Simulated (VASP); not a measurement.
# SrFeO3 (Pm-3m) in VASP: notebook

One crystal, SrFeO3, is run at these levels: PBEsol; tasks: relaxation of cell and atoms, single point.

Program: VASP 6.6.1. These are calculated values, not measurements. Logs are shortened: lines on timing, memory, paths and dates and some standing lists are left out, and cuts for length are marked.

**1. The crystal as given**

It takes space group Pm-3m (No. 221, cubic). Conventional cell: a = 3.854 Å, b = 3.854 Å, c = 3.854 Å, α = 90.00°, β = 90.00°, γ = 90.00°. Fe (site symmetry m-3m) has 6 O at 1.93 Å as nearest neighbours. Around O (site symmetry 4/mmm) lie 2 Fe at 1.93 Å. Sr (site symmetry m-3m) has 12 O at 2.72 Å as nearest neighbours.

The cell was built by a generator and needn't be a form met in nature.

**2. Relaxation of cell and atoms, PBEsol, collinear spin, typed start, target pressure 20 GPa, at which the enthalpy is minimised**

Contents of INCAR:

```
PREC = Accurate ; ENCUT = 600
EDIFF = 1E-6 ; ISMEAR = -1
SIGMA = 0.1 ; LREAL = F
LASPH = T ; NELM = 150
ALGO = Normal ; ISIF = 3
LWAVE = F ; LCHARG = F
ISPIN = 2 ; MAGMOM = 4 0 0 0 0
LORBIT = 11 ; LMAXMIX = 4
GGA = PS ; IBRION = 2
NSW = 60 ; EDIFFG = -0.01
PSTRESS = 200.0
```

Contents of KPOINTS:

```
Automatic mesh
0
Gamma
  6 6 6
```

Contents of POSCAR:

```
SrFeO3
1.0
    3.8535094400      0.0000000000      0.0000000000
    0.0000000000      3.8535094400      0.0000000000
    0.0000000000      0.0000000000      3.8535094400
Fe O Sr
1 3 1
Direct
    0.0000000000      0.0000000000      0.0000000000
    0.5000000000      0.0000000000      0.0000000000
    0.0000000000      0.5000000000      0.0000000000
    0.0000000000      0.0000000000      0.5000000000
    0.5000000000      0.5000000000      0.5000000000
```

Potentials or basis: VASP PAW PBE potentials, release 64 (Fe, O, Sr_sv).

The run is started by

```console
$ cat potpaw_PBE.64/Fe/POTCAR potpaw_PBE.64/O/POTCAR potpaw_PBE.64/Sr_sv/POTCAR > POTCAR
$ mpirun -np 1 vasp_std > vasp.out
```

OUTCAR:

```text
PREC = Accurate
   ENCUT = 600
   EDIFF = 1E-6
   ISMEAR = -1
   LREAL = F
   LASPH = T
   NELM = 150
   ISIF = 3
   ISPIN = 2
   LORBIT = 11
   GGA = PS
   IBRION = 2
   NSW = 60
   EDIFFG = -0.01
   PSTRESS = 200.0

 ion  position               nearest neighbor table
   1  0.000  0.000  0.000-   2 1.93   3 1.93   4 1.93   4 1.93   3 1.93   2 1.93   5 3.34   5 3.34
                             5 3.34   5 3.34   5 3.34   5 3.34   5 3.34   5 3.34
   2  0.500  0.000  0.000-   1 1.93   1 1.93   5 2.72   5 2.72   5 2.72   5 2.72
   3  0.000  0.500  0.000-   1 1.93   1 1.93   5 2.72   5 2.72   5 2.72   5 2.72
   4  0.000  0.000  0.500-   1 1.93   1 1.93   5 2.72   5 2.72   5 2.72   5 2.72
   5  0.500  0.500  0.500-   2 2.72   3 2.72   4 2.72   2 2.72   3 2.72   2 2.72   4 2.72   2 2.72
                             3 2.72   4 2.72   3 2.72   4 2.72   1 3.34   1 3.34   1 3.34   1 3.34

  LATTYP: Found a simple cubic cell.
 ALAT       =     3.8535094400

  Lattice vectors:

 A1 = (   3.8535094400,   0.0000000000,   0.0000000000)
 A2 = (   0.0000000000,   3.8535094400,   0.0000000000)
 A3 = (   0.0000000000,   0.0000000000,   3.8535094400)

Analysis of symmetry for initial positions (statically):
=====================================================================
 Subroutine PRICEL returns:
 Original cell was already a primitive cell.

 Routine SETGRP: Setting up the symmetry group for a
 simple cubic supercell.

 Subroutine GETGRP returns: Found 48 space group operations
 (whereof 48 operations were pure point group operations)
 out of a pool of 48 trial point group operations.

The static configuration has the point symmetry O_h .

Analysis of symmetry for dynamics (positions and initial velocities):
=====================================================================
 Subroutine PRICEL returns:
 Original cell was already a primitive cell.

 Routine SETGRP: Setting up the symmetry group for a
 simple cubic supercell.

 Subroutine GETGRP returns: Found 48 space group operations
 (whereof 48 operations were pure point group operations)
 out of a pool of 48 trial point group operations.

The dynamic configuration has the point symmetry O_h .

Analysis of structural, dynamic, and magnetic symmetry:
=====================================================================
 Subroutine PRICEL returns:
 Original cell was already a primitive cell.

 Routine SETGRP: Setting up the symmetry group for a
 simple cubic supercell.

 Subroutine GETGRP returns: Found 48 space group operations
 (whereof 48 operations were pure point group operations)
 out of a pool of 48 trial point group operations.

The overall configuration has the point symmetry O_h .

 Subroutine INISYM returns: Found 48 space group operations
 (whereof 48 operations are pure point group operations),
 and found     1 'primitive' translations

----------------------------------------------------------------------------------------

                                     Primitive cell

  volume of cell :      57.2228

  direct lattice vectors                    reciprocal lattice vectors
     3.853509440  0.000000000  0.000000000     0.259503711  0.000000000  0.000000000
     0.000000000  3.853509440  0.000000000     0.000000000  0.259503711  0.000000000
     0.000000000  0.000000000  3.853509440     0.000000000  0.000000000  0.259503711

  length of vectors
     3.853509440  3.853509440  3.853509440     0.259503711  0.259503711  0.259503711

  position of ions in fractional coordinates (direct lattice)
     0.000000000  0.000000000  0.000000000
     0.500000000  0.000000000  0.000000000
     0.000000000  0.500000000  0.000000000
     0.000000000  0.000000000  0.500000000
     0.500000000  0.500000000  0.500000000

  ion indices of the primitive-cell ions
   primitive index   ion index
                 1           1
                 2           2
                 3           3
                 4           4
                 5           5

----------------------------------------------------------------------------------------

 KPOINTS: Automatic mesh

Automatic generation of k-mesh.
 Grid dimensions read from file:
 generate k-points for:    6    6    6

 Generating k-lattice:

  Cartesian coordinates                     Fractional coordinates (reciprocal lattice)
     0.043250618  0.000000000  0.000000000     0.166666667  0.000000000  0.000000000
     0.000000000  0.043250618  0.000000000     0.000000000  0.166666667  0.000000000
     0.000000000  0.000000000  0.043250618     0.000000000  0.000000000  0.166666667

  Length of vectors
     0.043250618  0.043250618  0.043250618

  Shift w.r.t. Gamma in fractional coordinates (k-lattice)
     0.000000000  0.000000000  0.000000000

 Subroutine IBZKPT returns following result:
 ===========================================

 Found     20 irreducible k-points:

 Following reciprocal coordinates:
            Coordinates               Weight
  0.000000  0.000000  0.000000      1.000000
  0.166667  0.000000  0.000000      6.000000
  0.333333  0.000000  0.000000      6.000000
  0.500000  0.000000  0.000000      3.000000
  0.166667  0.166667  0.000000     12.000000
  0.333333  0.166667  0.000000     24.000000
[... 12 lines left out ...]
  0.500000  0.500000  0.333333      6.000000
  0.500000  0.500000  0.500000      1.000000
   k-points           NKPTS =     20   k-points in BZ     NKDIM =     20   number of bands    NBANDS=     24
   number of dos      NEDOS =    301   number of ions     NIONS =      5
   total plane-waves  NPLWV =  32768
   dimension x,y,z NGX =    32 NGY =   32 NGZ =   32
   dimension x,y,z NGXF=    64 NGYF=   64 NGZF=   64
   ions per type =               1   3   1
   NGX,Y,Z   is equivalent  to a cutoff of  13.81, 13.81, 13.81 a.u.
   NGXF,Y,Z  is equivalent  to a cutoff of  27.61, 27.61, 27.61 a.u.
 SYSTEM =  unknown system
   PREC   = accura    normal or accurate (medium, high low for compatibility)
   ISTART =      0    job   : 0-new  1-cont  2-samecut
   ICHARG =      2    charge: 1-file 2-atom 10-const
   ISPIN  =      2    spin polarized calculation?
   LNONCOLLINEAR =      F non collinear calculations
   LSORBIT =      F    spin-orbit coupling
   LASPH  =      T    aspherical Exc in radial PAW
   ENCUT  =  600.0 eV  44.10 Ry    6.64 a.u.   7.70  7.70  7.70*2*pi/ulx,y,z
   NELM   =    150;   NELMIN=  2; NELMDL= -5     # of ELM steps
   EDIFF  = 0.1E-05   stopping-criterion for ELM
   LREAL  =      F    real-space projection
   EDIFFG = -.1E-01   stopping-criterion for IOM
   NSW    =     60    number of steps for IOM
   IBRION =      2    ionic relax: 0-MD 1-quasi-New 2-CG
   NFREE  =      1    steps in history (QN), initial steepest desc. (CG)
   ISIF   =      3    stress and relaxation
   ISYM   =      2    0-nonsym 1-usesym 2-fastsym
   POTIM  = 0.5000    time-step for ionic-motion
   TEBEG  =    0.0;   TEEND  =   0.0 temperature during run
   PSTRESS=  200.0 pullay stress
   NELECT =      36.0000    total number of electrons
   NUPDOWN=      -1.0000    fix difference up-down
   EMIN   =  10.00;   EMAX   =-10.00  energy-range for DOS
   EFERMI =   0.00;   METHOD = LEGACY
   ISMEAR =    -1;   SIGMA  =   0.10  broadening in eV -4-tet -1-fermi 0-gaus
   EFERMI_NEDOS =   21; number of points for ismear=-14 and -15
   IALGO  =     38    algorithm
   IMIX   =      4    mixing-type and parameters
     AMIX     =   0.40;   BMIX     =  1.00
     AMIX_MAG =   1.60;   BMIX_MAG =  1.00
  volume/ion in A,a.u.               =      11.44        77.23
  Fermi-wavevector in a.u.,A,eV,Ry     =   1.402768  2.650847 26.772980  1.967759
  Thomas-Fermi vector in A             =   2.525497
   LORBIT       =     11    0 simple, 1 ext, 2 COOP (PROOUT), +10 PAW based schemes
   GGA     = PS    functional components
   LHFCALC =     F    Hartree Fock is set to
   AEXX    =    0.0000 exact exchange contribution
   IVDW    =     0    specifies the selected vdW correction
   LEPSILON=     F    determine dielectric tensor
   LRPA    =     F    only Hartree local field effects (RPA)
 conjugate gradient relaxation of ions
 spin polarized calculation
  energy-cutoff  :      600.00
  volume of cell :       57.22
 maximum number of plane-waves:      1935
 NGX is ok and might be reduce to    32
   NGX = 15   NGY = 15   NGZ = 15

--------------------------------------- Ionic step        1  -------------------------------------------

 number of electron      35.9999986 magnetization       3.4049384

 Free energy of the ion-electron system (eV)
  ---------------------------------------------------
  ext. energy  EPLUGINS =         0.00000000
  ---------------------------------------------------
  free energy    TOTEN  =       -36.65896131 eV

  energy without entropy =      -36.59508352  energy(sigma->0) =      -36.62702242

------------------------ aborting loop because EDIFF is reached ----------------------------------------

  FORCE on cell =-STRESS in cart. coord.  units (eV):
  Direction    XX          YY          ZZ          XY          YZ          ZX
  --------------------------------------------------------------------------------------
  -------------------------------------------------------------------------------------
  Total       -2.7379980     -2.7379980     -2.7379980      0.0000000     -0.0000000      0.0000000
  in kB      -76.6609897    -76.6609897    -76.6609897      0.0000000     -0.0000000      0.0000000
  external PRESSURE =    -276.6609897 kB  Pullay stress =     200.0000000 kB
[... 108 lines left out ...]
  enthalpy is  TOTEN    =       -30.3003733160 eV   P V=        6.1878881939

--------------------------------------- Ionic step        4  -------------------------------------------

 number of electron      35.9999983 magnetization       2.9106535

 Free energy of the ion-electron system (eV)
  ---------------------------------------------------
  ext. energy  EPLUGINS =         0.00000000
  ---------------------------------------------------
  free energy    TOTEN  =       -36.46627555 eV

  energy without entropy =      -36.42613473  energy(sigma->0) =      -36.44620514

 E-fermi :   4.9285     XC(G=0): -12.4560

 val. band max:        4.8764453864   @ k =   0.1667   0.1667   0.0000
 cond. band min:       4.9612611710   @ k =   0.1667   0.1667   0.1667
 fundamental gap:      0.0848157846
 Fermi energy:         4.9285010504

 spin component 1

 k-point     1 :       0.0000    0.0000    0.0000
  band No.  band energies     occupation
      1     -27.8118      1.00000
      2     -14.7074      1.00000
      3     -12.9471      1.00000
      4     -12.9471      1.00000
      5      -9.9248      1.00000
      6      -9.9248      1.00000
[... 529 lines left out ...]
     23      11.9271      0.00000
     24      11.9271      0.00000
 Fermi energy:         4.9285010504

 spin component 2

 k-point     1 :       0.0000    0.0000    0.0000
  band No.  band energies     occupation
      1     -27.7955      1.00000
      2     -14.4608      1.00000
      3     -12.6489      1.00000
      4     -12.6489      1.00000
      5      -9.9009      1.00000
      6      -9.9009      1.00000
[... 561 lines left out ...]
  FREE ENERGIE OF THE ION-ELECTRON SYSTEM (eV)
  ---------------------------------------------------
  free  energy   TOTEN  =       -36.4662755547 eV

  energy  without entropy=      -36.4261347313  energy(sigma->0) =      -36.44620514

  enthalpy is  TOTEN    =       -30.3011252266 eV   P V=        6.1651503281

 reached required accuracy - stopping structural energy minimisation

 total charge

# of ion       s       p       d       tot
------------------------------------------
    1        0.503   0.880   6.257   7.640
    2        1.561   3.479   0.000   5.040
    3        1.561   3.479   0.000   5.040
    4        1.561   3.479   0.000   5.040
    5        2.007   5.798   0.289   8.094
--------------------------------------------------
tot          7.192  17.114   6.546  30.853

 magnetization (x)

# of ion       s       p       d       tot
------------------------------------------
    1        0.011   0.000   2.325   2.336
    2        0.009   0.119   0.000   0.128
    3        0.009   0.119   0.000   0.128
    4        0.009   0.119   0.000   0.128
    5        0.002   0.007   0.009   0.018
--------------------------------------------------
tot          0.039   0.365   2.334   2.739
```

It took 94 s on 1 thread of Intel Xeon 6975P-C (Granite Rapids), shared host; peak memory 0.24 GiB.

What came out:

| Quantity | Value |
| --- | --- |
| Free energy | -36.4663 eV |
| Relaxed volume | 9.88 Å³/atom |
| Relaxed cell | a = 3.669 Å, b = 3.669 Å, c = 3.669 Å, α = 90.00°, β = 90.00°, γ = 90.00° |
| Space group after relaxing (to 0.05 Å) | Pm-3m (No. 221) |
| Energy change on relaxing (the enthalpy is what falls) | +38.5 meV/atom |
| Ionic steps | 4 |
| Pressure after relaxing | 19.8 GPa |
| Band gap on the k mesh | none (metal or under the smearing width) |
| Net moment | 2.91 μB per cell |
| Site moments | Fe +2.34; O +0.13; Sr +0.02 μB |
| Valence electrons inside the program's atomic spheres | Fe 7.64; O 5.04; Sr 8.09 |

Step by step:
```tsv
step	energy change (eV)	largest force (eV/Å)	pressure (GPa)	volume (Å³)
1	0.0000	0.0000	-7.67	57.22
2	2.1234	0.0000	75.05	42.37
3	0.1707	0.0000	18.84	49.57
4	0.1927	0.0000	19.84	49.39
```

Final structure:
```cif
data_structure
_symmetry_space_group_name_H-M 'P 1'
_symmetry_Int_Tables_number 1
_cell_length_a 3.6689
_cell_length_b 3.6689
_cell_length_c 3.6689
_cell_angle_alpha 90.000
_cell_angle_beta 90.000
_cell_angle_gamma 90.000
_cell_volume 49.39
loop_
_atom_site_label
_atom_site_type_symbol
_atom_site_fract_x
_atom_site_fract_y
_atom_site_fract_z
_atom_site_occupancy
Fe1 Fe 0.00000 0.00000 0.00000 1
O1 O 0.50000 0.00000 0.00000 1
O2 O 0.00000 0.50000 0.00000 1
O3 O 0.00000 0.00000 0.50000 1
Sr1 Sr 0.50000 0.50000 0.50000 1
```

Caveat: the cell is relaxed towards a set pressure, so the enthalpy falls and the energy may rise; the PAW data sets were made with another functional, which shifts forces and pressure a little; a cell with one magnetic atom can't hold antiferromagnetic order, which such compounds often take; semilocal functionals often make such compounds metallic where correlation or magnetic order opens a gap, which also shifts bond lengths. With open d or f shells a metallic result of PBEsol can be an artefact of self-interaction; +U or a hybrid may open a gap.

**3. Single point, PBEsol, collinear spin, typed start**

This run uses another cell than the first one, of 9.80 Å³/atom, 0.857 times its volume.

Contents of INCAR:

```
SYSTEM = SrFeO3
ALGO = Normal
EDIFF = 1E-7
ENCUT = 520
GGA = PS
ISIF = 2
ISMEAR = -1
ISPIN = 2
LASPH = .TRUE.
LCHARG = .FALSE.
LMAXMIX = 4
LORBIT = 11
LREAL = .FALSE.
LWAVE = .FALSE.
MAGMOM = 4 0 0 0 0
NBANDS = 30
NELM = 150
PREC = Accurate
SIGMA = 0.1
```

Contents of KPOINTS:

```
k-points
0
G
  6 6 6
  0 0 0
```

Changes to POSCAR since step 2:

```diff
@@ -2,5 +2,5 @@
 1.0
-    3.8535094400      0.0000000000      0.0000000000
-    0.0000000000      3.8535094400      0.0000000000
-    0.0000000000      0.0000000000      3.8535094400
+    3.6598256567      0.0000000000      0.0000000000
+    0.0000000000      3.6598256567      0.0000000000
+    0.0000000000      0.0000000000      3.6598256567
 Fe O Sr
```

Potentials or basis: VASP PAW PBE potentials, release 64 (Fe, O, Sr_sv).

The run is started by

```console
$ cat potpaw_PBE.64/Fe/POTCAR potpaw_PBE.64/O/POTCAR potpaw_PBE.64/Sr_sv/POTCAR > POTCAR
$ mpirun -np 1 vasp_std > vasp.out
```

Wall time 32 s (1 thread of Intel Xeon 6975P-C (Granite Rapids), shared host); peak memory 0.2 GiB.

Results (log left out):

| Item | Value |
| --- | --- |
| Free energy | -36.3901 eV |
| Pressure | 22.2 GPa |
| Band gap on the k mesh | none (metal or under the smearing width) |
| Net moment | 2.90 μB per cell |
| Site moments | Fe +2.33; O +0.13; Sr +0.02 μB |
| Valence electrons inside the program's atomic spheres | Fe 7.67; O 5.05; Sr 8.10 |

Levels at points of the mesh, in eV from the Fermi level:
Spin up:
| k point | band 15 | band 16 | band 17 | band 18 | band 19 | band 20 | band 21 | band 22 | band 23 | band 24 |
| --- | --- | --- | --- | --- | --- | --- | --- | --- | --- | --- |
| (0.00, 0.00, 0.00) | -2.48 | -2.48 | -1.66 | -1.66 | -1.41 | -1.41 | -1.41 | 4.83 | 4.83 | 7.28 |
| (0.50, 0.00, 0.00) | -3.54 | -2.11 | -2.11 | -1.64 | -0.73 | -0.73 | 1.35 | 7.23 | 7.68 | 8.11 |
| (0.50, 0.50, 0.00) | -2.72 | -1.22 | -1.15 | -1.04 | -1.04 | -0.29 | 3.68 | 8.26 | 8.34 | 10.06 |
| (0.50, 0.50, 0.50) | -1.03 | -1.03 | -0.68 | -0.68 | -0.68 | 3.69 | 3.69 | 7.02 | 7.02 | 7.02 |
Spin down:
```tsv
k point	band 13	band 14	band 15	band 16	band 17	band 18	band 19	band 20
(0.00, 0.00, 0.00)	-2.12	-1.17	-1.17	-1.17	-1.13	-1.13	-1.13	0.46
(0.50, 0.00, 0.00)	-3.55	-3.26	-1.88	-1.88	-1.04	0.49	1.06	1.06
(0.50, 0.50, 0.00)	-4.05	-2.39	-2.39	-0.77	0.93	0.93	1.06	1.57
(0.50, 0.50, 0.50)	-5.01	-0.64	-0.64	-0.64	1.42	1.42	1.42	5.07
```

Caveat: so large a pressure means that the cell lies far from this level's equilibrium, or that cutoff or potentials fall short; the potentials were made for another functional, which shifts forces and pressure; a cell with one magnetic atom can't hold antiferromagnetic order, which such compounds often take; semilocal functionals often make such compounds metallic where correlation or magnetic order opens a gap, which also shifts bond lengths.
